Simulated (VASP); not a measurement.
Here is the system:

```yaml
crystal:
  lattice:
    - [1.82617, -3.16302, 0.00000]
    - [1.82617, 3.16302, 0.00000]
    - [0.00000, 0.00000, 6.35978]
  atoms:
    - { symbol: Sn, position: [0.00000, 0.00000, 0.00000] }
    - { symbol: S, position: [0.33333, 0.66667, 0.22927] }
    - { symbol: S, position: [0.66667, 0.33333, 0.77073] }
```

All values below come from MS2 meta-GGA, VASP's PBE PAW potentials (set 64) (plane waves; VASP). Settings: 520 eV cut-off, 8×8×4 Γ-centred mesh, tetrahedra with Blöchl corrections, potentials Sn_d S.

The cores are frozen, which limits the accuracy of field gradients.

**Question.** Give the principal components of the electric field gradient (V/Å²) and the asymmetry η at each nucleus.

**Answer.** 
```
atom   Vxx   Vyy    Vzz     η
----  ----  ----  -----  ----
Sn1   -6.4  -6.4   12.7  0.00
S2    24.8  24.8  -49.7  0.00
S3    24.8  24.8  -49.7  0.00
```

The compound is SnS2 in the 1T layered structure. It was relaxed first, which changed the volume by +8 %.
